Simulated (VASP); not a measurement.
# LiAlH4 (R-3m) in VASP: further runs

The runs below take LiAlH4 through single point, relaxation of cell and atoms, with PBE.

Program: VASP 6.6.1. These are calculated values, not measurements. Logs are shortened: lines on timing, memory, paths and dates and some standing lists are left out, and cuts for length are marked.

### 1 The cell of the first run

The structure is trigonal, space group R-3m (No. 166). Conventional cell: a = 3.294 Å, b = 3.294 Å, c = 15.071 Å, α = 90.00°, β = 90.00°, γ = 120.00°. Li (site symmetry -3m) has 8 H at 2.07 to 2.28 Å within 2.7 Å. Within 2.2 Å of Al (site symmetry -3m) lie 8 H at 1.69 to 1.92 Å. H (site symmetry 3m) has 1 Al at 1.69 Å and 3 Li at 2.07 Å within 2.2 Å. H (site symmetry 3m) has 3 Al at 1.92 Å and 6 H at 1.96 to 2.40 Å and 1 Li at 2.28 Å within 2.5 Å.

### 2 Single point, PBE

Input file INCAR:

```
PREC = Accurate ; ENCUT = 520
EDIFF = 1E-6 ; ISMEAR = 0
SIGMA = 0.1 ; LREAL = False
LASPH = True ; NELM = 100
ALGO = Normal ; ISIF = 2
LWAVE = False ; LCHARG = False
GGA = PE ; NBANDS = 14
```

Input file KPOINTS:

```
regular mesh
0
Gamma
  12 12 12
```

Input file POSCAR:

```
LiAlH4
1.0
    1.6468844128      0.9508291591      5.0236052600
   -1.6468844128      0.9508291591      5.0236052600
    0.0000000000     -1.9016583182      5.0236052600
Li Al H
1 1 4
Direct
    0.0000000000      0.0000000000      0.0000000000
    0.5000000000      0.5000000000      0.5000000000
    0.6120042590      0.6120042590      0.6120042590
    0.1514621332      0.1514621332      0.1514621332
    0.8485378668      0.8485378668      0.8485378668
    0.3879957410      0.3879957410      0.3879957410
```

Potentials or basis: VASP PAW PBE potentials, release 64 (Li_sv, Al, H).

Command:

```
$ cat potpaw_PBE.64/Li_sv/POTCAR potpaw_PBE.64/Al/POTCAR potpaw_PBE.64/H/POTCAR > POTCAR
$ mpirun -np 1 vasp_std > vasp.out
```

OUTCAR:

```text
PREC = Accurate
   ENCUT = 520
   EDIFF = 1E-6
   ISMEAR = 0
   LREAL = False
   LASPH = True
   NELM = 100
   ISIF = 2
   GGA = PE

 ion  position               nearest neighbor table
   1  0.000  0.000  0.000-
   2  0.500  0.500  0.500-   3 1.69   6 1.69   4 1.92   4 1.92   5 1.92   5 1.92   4 1.92   5 1.92

   3  0.612  0.612  0.612-   2 1.69
   4  0.151  0.151  0.151-   2 1.92   2 1.92   2 1.92
   5  0.849  0.849  0.849-   2 1.92   2 1.92   2 1.92
   6  0.388  0.388  0.388-   2 1.69

  LATTYP: Found a trigonal (rhomboedric) cell.
 ALAT       =     5.3714908701
 COS(alpha) =     0.8119962335

  Lattice vectors:

 A1 = (   1.6468844128,   0.9508291591,   5.0236052600)
 A2 = (  -1.6468844128,   0.9508291591,   5.0236052600)
 A3 = (   0.0000000000,  -1.9016583182,   5.0236052600)

Analysis of symmetry for initial positions (statically):
=====================================================================
 Subroutine PRICEL returns:
 Original cell was already a primitive cell.

 Routine SETGRP: Setting up the symmetry group for a
 trigonal (rhombohedral) supercell.

 Subroutine GETGRP returns: Found 12 space group operations
 (whereof 12 operations were pure point group operations)
 out of a pool of 12 trial point group operations.

The static configuration has the point symmetry D_3d.

Analysis of symmetry for dynamics (positions and initial velocities):
=====================================================================
 Subroutine PRICEL returns:
 Original cell was already a primitive cell.

 Routine SETGRP: Setting up the symmetry group for a
 trigonal (rhombohedral) supercell.

 Subroutine GETGRP returns: Found 12 space group operations
 (whereof 12 operations were pure point group operations)
 out of a pool of 12 trial point group operations.

The dynamic configuration has the point symmetry D_3d.

 Subroutine INISYM returns: Found 12 space group operations
 (whereof 12 operations are pure point group operations),
 and found     1 'primitive' translations

----------------------------------------------------------------------------------------

                                     Primitive cell

  volume of cell :      47.1990

  direct lattice vectors                    reciprocal lattice vectors
     1.646884413  0.950829159  5.023605260     0.303603578  0.175285607  0.066353409
    -1.646884413  0.950829159  5.023605260    -0.303603578  0.175285607  0.066353409
     0.000000000 -1.901658318  5.023605260     0.000000000 -0.350571215  0.066353409

  length of vectors
     5.371490870  5.371490870  5.371490870     0.356795392  0.356795392  0.356795392

  position of ions in fractional coordinates (direct lattice)
     0.000000000  0.000000000  0.000000000
     0.500000000  0.500000000  0.500000000
     0.612004259  0.612004259  0.612004259
     0.151462133  0.151462133  0.151462133
     0.848537867  0.848537867  0.848537867
     0.387995741  0.387995741  0.387995741

  ion indices of the primitive-cell ions
   primitive index   ion index
                 1           1
                 2           2
                 3           3
                 4           4
                 5           5
                 6           6

----------------------------------------------------------------------------------------

 KPOINTS: regular mesh

Automatic generation of k-mesh.
 Grid dimensions read from file:
 generate k-points for:   12   12   12

 Generating k-lattice:

  Cartesian coordinates                     Fractional coordinates (reciprocal lattice)
     0.025300298  0.014607134  0.005529451     0.083333333  0.000000000  0.000000000
    -0.025300298  0.014607134  0.005529451     0.000000000  0.083333333  0.000000000
     0.000000000 -0.029214268  0.005529451     0.000000000  0.000000000  0.083333333

  Length of vectors
     0.029732949  0.029732949  0.029732949

  Shift w.r.t. Gamma in fractional coordinates (k-lattice)
     0.000000000  0.000000000  0.000000000

 Subroutine IBZKPT returns following result:
 ===========================================

 Found    189 irreducible k-points:

 Following reciprocal coordinates:
            Coordinates               Weight
  0.000000  0.000000  0.000000      1.000000
  0.083333  0.000000  0.000000      6.000000
  0.166667  0.000000  0.000000      6.000000
  0.250000  0.000000  0.000000      6.000000
  0.333333  0.000000  0.000000      6.000000
  0.416667  0.000000  0.000000      6.000000
[... 16 lines left out ...]
  0.500000  0.166667  0.000000     12.000000
 -0.416667  0.166667 -0.000000     12.000000
 [... further k-points ...]
   k-points           NKPTS =    189   k-points in BZ     NKDIM =    189   number of bands    NBANDS=     14
   number of dos      NEDOS =    301   number of ions     NIONS =      6
   total plane-waves  NPLWV =  64000
   dimension x,y,z NGX =    40 NGY =   40 NGZ =   40
   dimension x,y,z NGXF=    80 NGYF=   80 NGZF=   80
   ions per type =               1   1   4
   NGX,Y,Z   is equivalent  to a cutoff of  12.38, 12.38, 12.38 a.u.
   NGXF,Y,Z  is equivalent  to a cutoff of  24.76, 24.76, 24.76 a.u.
 SYSTEM =  unknown system
   PREC   = accura    normal or accurate (medium, high low for compatibility)
   ISTART =      0    job   : 0-new  1-cont  2-samecut
   ICHARG =      2    charge: 1-file 2-atom 10-const
   ISPIN  =      1    spin polarized calculation?
   LNONCOLLINEAR =      F non collinear calculations
   LSORBIT =      F    spin-orbit coupling
   LASPH  =      T    aspherical Exc in radial PAW
   ENCUT  =  520.0 eV  38.22 Ry    6.18 a.u.   9.99  9.99  9.99*2*pi/ulx,y,z
   NELM   =    100;   NELMIN=  2; NELMDL= -5     # of ELM steps
   EDIFF  = 0.1E-05   stopping-criterion for ELM
   LREAL  =      F    real-space projection
   EDIFFG = 0.1E-04   stopping-criterion for IOM
   NSW    =      0    number of steps for IOM
   IBRION =     -1    ionic relax: 0-MD 1-quasi-New 2-CG
   NFREE  =      0    steps in history (QN), initial steepest desc. (CG)
   ISIF   =      2    stress and relaxation
   ISYM   =      2    0-nonsym 1-usesym 2-fastsym
   POTIM  = 0.5000    time-step for ionic-motion
   TEBEG  =    0.0;   TEEND  =   0.0 temperature during run
   PSTRESS=    0.0 pullay stress
   NELECT =      10.0000    total number of electrons
   NUPDOWN=      -1.0000    fix difference up-down
   EMIN   =  10.00;   EMAX   =-10.00  energy-range for DOS
   EFERMI =   0.00;   METHOD = LEGACY
   ISMEAR =     0;   SIGMA  =   0.10  broadening in eV -4-tet -1-fermi 0-gaus
   EFERMI_NEDOS =   21; number of points for ismear=-14 and -15
   IALGO  =     38    algorithm
   IMIX   =      4    mixing-type and parameters
     AMIX     =   0.40;   BMIX     =  1.00
     AMIX_MAG =   1.60;   BMIX_MAG =  1.00
  volume/ion in A,a.u.               =       7.87        53.09
  Fermi-wavevector in a.u.,A,eV,Ry     =   0.975957  1.844291 12.959443  0.952492
  Thomas-Fermi vector in A             =   2.106538
   LORBIT       =      0    0 simple, 1 ext, 2 COOP (PROOUT), +10 PAW based schemes
   GGA     = PE    functional components
   LHFCALC =     F    Hartree Fock is set to
   AEXX    =    0.0000 exact exchange contribution
   IVDW    =     0    specifies the selected vdW correction
   LEPSILON=     F    determine dielectric tensor
   LRPA    =     F    only Hartree local field effects (RPA)
 non-spin polarized calculation
 Gauss-broadening in eV      SIGMA  =   0.10
  energy-cutoff  :      520.00
  volume of cell :       47.20
 maximum number of plane-waves:      1286
   NGX = 19   NGY = 19   NGZ = 19

 number of electron      10.0000005 magnetization

 Free energy of the ion-electron system (eV)
  ---------------------------------------------------
  ext. energy  EPLUGINS =         0.00000000
  ---------------------------------------------------
  free energy    TOTEN  =       -19.18754876 eV

  energy without entropy =      -19.18418485  energy(sigma->0) =      -19.18586681

 E-fermi :   4.6421     XC(G=0):  -8.9264

 val. band max:        4.6119293271   @ k =  -0.0833   0.5000   0.0833
 cond. band min:       4.6601769363   @ k =  -0.3333   0.1667  -0.0000
 fundamental gap:      0.0482476092
 Fermi energy:         4.6420899129

 k-point     1 :       0.0000    0.0000    0.0000
  band No.  band energies     occupation
      1     -43.3338      2.00000
      2      -7.6885      2.00000
      3      -1.8608      2.00000
      4      -1.1716      2.00000
      5       5.5911      0.00000
      6      10.3777      0.00000
      7      10.3944      0.00000
      8      10.6111      0.00000
      9      10.6111      0.00000
     10      12.0765      0.00000
     11      12.0765      0.00000
     12      14.6749      0.00000
     13      14.6749      0.00000
     14      14.9651      0.00000

 k-point     2 :       0.0833    0.0000    0.0000
  band No.  band energies     occupation
      1     -43.3335      2.00000
      2      -7.5695      2.00000
      3      -1.8396      2.00000
      4      -1.0714      2.00000
      5       5.1158      0.00000
      6       8.7654      0.00000
      7       9.8638      0.00000
      8       9.9478      0.00000
      9      11.4822      0.00000
     10      12.8116      0.00000
     11      13.2727      0.00000
     12      13.6148      0.00000
     13      14.0904      0.00000
     14      15.4704      0.00000

 k-point     3 :       0.1667    0.0000    0.0000
  band No.  band energies     occupation
      1     -43.3325      2.00000
      2      -7.2134      2.00000
      3      -1.7395      2.00000
      4      -0.8578      2.00000
      5       3.9326      2.00000
      6       7.2637      0.00000
      7       8.8320      0.00000
      8       9.0499      0.00000
      9      12.1823      0.00000
     10      12.3100      0.00000
     11      13.0707      0.00000
     12      14.6660      0.00000
     13      14.7072      0.00000
     14      16.4854      0.00000

 k-point     4 :       0.2500    0.0000    0.0000
  band No.  band energies     occupation
      1     -43.3311      2.00000
      2      -6.6249      2.00000
      3      -1.5206      2.00000
      4      -0.7708      2.00000
      5       2.5458      2.00000
      6       6.2884      0.00000
      7       7.7691      0.00000
      8       8.3161      0.00000
      9      11.2845      0.00000
     10      12.2363      0.00000
     11      12.9755      0.00000
     12      13.8623      0.00000
     13      16.1549      0.00000
     14      16.4929      0.00000

 k-point     5 :       0.3333    0.0000    0.0000
  band No.  band energies     occupation
      1     -43.3297      2.00000
      2      -5.8130      2.00000
      3      -1.3146      2.00000
      4      -1.0902      2.00000
      5       1.4958      2.00000
      6       5.8831      0.00000
      7       6.9416      0.00000
      8       7.7868      0.00000
      9      10.6220      0.00000
     10      10.9507      0.00000
     11      12.0677      0.00000
[... 276 lines left out ...]
 k-point    22 :       0.4167    0.1667    0.0000
  band No.  band energies     occupation
      1     -43.3292      2.00000
      2      -5.4169      2.00000
      3      -1.5952      2.00000
      4      -0.7743      2.00000
      5       0.8937      2.00000
      6       5.2243      0.00000
      7       6.2868      0.00000
      8       9.1062      0.00000
      9      10.1816      0.00000
     10      11.0765      0.00000
     11      12.4486      0.00000
     12      14.4096      0.00000
     13      15.4664      0.00000
     14      16.8414      0.00000

 k-point    23 :       0.5000    0.1667    0.0000
  band No.  band energies     occupation
      1     -43.3283      2.00000
      2      -4.3993      2.00000
      3      -2.0307      2.00000
      4      -1.0838      2.00000
      5       0.3327      2.00000
      6       4.9550      0.00001
      7       6.5734      0.00000
      8       7.9674      0.00000
      9       9.3454      0.00000
     10      10.7309      0.00000
     11      13.0263      0.00000
     12      14.3806      0.00000
     13      15.6075      0.00000
     14      17.3589      0.00000

 k-point    24 :      -0.4167    0.1667   -0.0000
  band No.  band energies     occupation
      1     -43.3280      2.00000
      2      -3.3181      2.00000
      3      -3.2055      2.00000
      4      -0.6619      2.00000
      5      -0.0265      2.00000
      6       4.7196      0.27310
      7       6.3483      0.00000
      8       7.8059      0.00000
      9       9.3369      0.00000
     10      10.6622      0.00000
     11      13.2080      0.00000
     12      14.4394      0.00000
     13      15.7158      0.00000
     14      16.9525      0.00000

 [... further k-points ...]

------------------------ aborting loop because EDIFF is reached ----------------------------------------

  FORCE on cell =-STRESS in cart. coord.  units (eV):
  Direction    XX          YY          ZZ          XY          YZ          ZX
  --------------------------------------------------------------------------------------
  -------------------------------------------------------------------------------------
  Total       -0.0582111     -0.0582111     -0.0723045      0.0000000      0.0000000      0.0000000
  in kB       -1.9759861     -1.9759861     -2.4543882      0.0000000      0.0000000      0.0000000
  external PRESSURE =      -2.1354535 kB  Pullay stress =       0.0000000 kB

 VOLUME and BASIS-vectors are now :
 -----------------------------------------------------------------------------
  energy-cutoff  :      520.00
  volume of cell :       47.20
      direct lattice vectors                 reciprocal lattice vectors
     1.646884413  0.950829159  5.023605260     0.303603578  0.175285607  0.066353409
    -1.646884413  0.950829159  5.023605260    -0.303603578  0.175285607  0.066353409
     0.000000000 -1.901658318  5.023605260     0.000000000 -0.350571215  0.066353409

 POSITION                                       TOTAL-FORCE (eV/Angst)
 -----------------------------------------------------------------------------------
      0.00000      0.00000      0.00000        -0.000000     -0.000000     -0.000000
      0.00000      0.00000      7.53541         0.000000     -0.000000     -0.000000
      0.00000      0.00000      9.22340        -0.000000      0.000000     -0.004699
      0.00000      0.00000      2.28266        -0.000000     -0.000000      0.000657
      0.00000      0.00000     12.78816        -0.000000     -0.000000     -0.000657
      0.00000      0.00000      5.84741        -0.000000     -0.000000      0.004699
 -----------------------------------------------------------------------------------
    total drift:                                0.000000      0.000000     -0.000000

  FREE ENERGIE OF THE ION-ELECTRON SYSTEM (eV)
  ---------------------------------------------------
  free  energy   TOTEN  =       -19.1875487596 eV

  energy  without entropy=      -19.1841848550  energy(sigma->0) =      -19.18586681
```

Run time: 84 s. Hardware: 1 thread of Intel Xeon 6975P-C (Granite Rapids), shared host; peak memory 0.29 GiB.

What came out:

- Free energy: -19.1875 eV
- Largest force: 0.005 eV/Å
- Band gap on the k mesh: zero (bands 5 and 6 overlap by 1.17 eV)

Forces in eV/Å, atoms in the order of the input:
```
Li   0.000  0.000  0.000
Al   0.000  0.000  0.000
H    0.000  0.000 -0.005
H    0.000  0.000  0.001
H    0.000  0.000 -0.001
H    0.000  0.000  0.005
```

Levels at points of the mesh, in eV from the Fermi level:
```tsv
k point	band 2	band 3	band 4	band 5	band 6	band 7	band 8	band 9
(0.00, 0.00, 0.00)	-12.33	-6.50	-5.81	0.95	5.74	5.75	5.97	5.97
(0.50, 0.00, 0.00)	-8.29	-8.20	-5.13	-4.02	1.43	2.05	2.72	3.72
(0.50, 0.50, 0.00)	-8.19	-7.81	-6.49	-3.08	0.14	2.24	3.85	4.89
(0.50, 0.50, 0.50)	-12.09	-8.47	-2.98	0.40	4.56	5.97	5.97	6.93
```

Caveat: the cutoff is under 1.25 times the usual one of these potentials, so pressure, stress and relaxed cells hold a basis-set (Pulay) error.

### 3 Relaxation of cell and atoms, PBE

This run uses another cell than the first one, of 7.81 Å³/atom.

Input file INCAR:

```
PREC = Accurate
ENCUT = 600
EDIFF = 1E-6
ISMEAR = 0
SIGMA = 0.1
LREAL = False
LASPH = True
NELM = 100
ALGO = Normal
ISIF = 3
LWAVE = False
LCHARG = False
GGA = PE
IBRION = 2
NSW = 100
EDIFFG = -0.01
```

Input file KPOINTS:

```
Automatic mesh
0
Gamma
  12 12 12
```

Input file POSCAR:

```
LiAlH4
1.0
    1.6586339450      0.9576127546      4.9146842143
   -1.6586339450      0.9576127546      4.9146842143
    0.0000000000     -1.9152255093      4.9146842143
Li Al H
1 1 4
Direct
    0.0000000000      0.0000000000      0.0000000000
    0.5000000000      0.5000000000      0.5000000000
    0.6134655745      0.6134655745      0.6134655745
    0.1472494951      0.1472494951      0.1472494951
    0.8527505049      0.8527505049      0.8527505049
    0.3865344255      0.3865344255      0.3865344255
```

Potentials or basis: VASP PAW PBE potentials, release 64 (Li_sv, Al, H).

Command:

```
$ cat potpaw_PBE.64/Li_sv/POTCAR potpaw_PBE.64/Al/POTCAR potpaw_PBE.64/H/POTCAR > POTCAR
$ mpirun -np 1 vasp_std > vasp.out
```

It took 5.5 min on 1 thread of Intel Xeon 6975P-C (Granite Rapids), shared host; peak memory 0.35 GiB.

It converged, with:

| Item | Value |
| --- | --- |
| Free energy | -19.1885 eV |
| Relaxed volume | 7.84 Å³/atom |
| Relaxed cell | a = 5.370 Å, b = 5.370 Å, c = 5.370 Å, α = 35.65°, β = 35.65°, γ = 35.65° |
| Space group after relaxing (to 0.1 Å) | R-3m (No. 166) |
| Energy gained by relaxing | 0.7 meV/atom |
| Ionic steps | 9 |
| Pressure after relaxing | 0.1 GPa |
| Largest force after relaxing | 0.007 eV/Å |
| Band gap on the k mesh | zero (bands 5 and 6 overlap by 1.16 eV) |

Forces on the atoms (eV/Å):
```
Li   0.000  0.000  0.000
Al   0.000  0.000  0.000
H    0.000  0.000  0.007
H    0.000  0.000  0.006
H    0.000  0.000 -0.006
H    0.000  0.000 -0.007
```

Stress tensor (GPa, compression positive):
```
 0.12  0.00  0.00
 0.00  0.12  0.00
 0.00  0.00 -0.03
```

Step by step:
```tsv
step	energy change (eV)	largest force (eV/Å)	pressure (GPa)	volume (Å³)
1	0.0000	0.0457	-0.15	46.84
2	-0.0006	0.0432	-0.13	46.79
3	-0.0016	0.0616	-0.06	46.64
4	-0.0022	0.0363	0.11	46.58
5	-0.0028	0.0195	0.48	46.45
6	-0.0032	0.0172	0.42	46.52
7	-0.0041	0.0113	0.25	46.75
8	-0.0043	0.0029	-0.06	47.21
9	-0.0045	0.0067	0.07	47.02
```

Final structure:
```
Li Al H
1.0
     1.64371    0.94900    5.02348
    -1.64371    0.94900    5.02348
     0.00000   -1.89800    5.02348
Li Al H
1 1 4
Direct
  0.00000 0.00000 0.00000
  0.50000 0.50000 0.50000
  0.61193 0.61193 0.61193
  0.15067 0.15067 0.15067
  0.84933 0.84933 0.84933
  0.38807 0.38807 0.38807
```

Levels at points of the mesh, in eV from the Fermi level:
```
           k point  band 2  band 3  band 4  band 5  band 6  band 7  band 8  band 9
(0.00, 0.00, 0.00)  -12.36   -6.55   -5.82    0.95    5.76    5.82    6.01    6.01
(0.50, 0.00, 0.00)   -8.31   -8.22   -5.13   -4.04    1.45    2.04    2.74    3.71
(0.50, 0.50, 0.00)   -8.21   -7.82   -6.51   -3.08    0.11    2.26    3.85    4.94
(0.50, 0.50, 0.50)  -12.12   -8.50   -2.98    0.36    4.61    6.01    6.01    6.95
```

Caveat: the cutoff is under 1.25 times the usual one of these potentials, so pressure, stress and relaxed cells hold a basis-set (Pulay) error.

The gap in the log of VASP goes by the Fermi energy; the results here count the filled bands.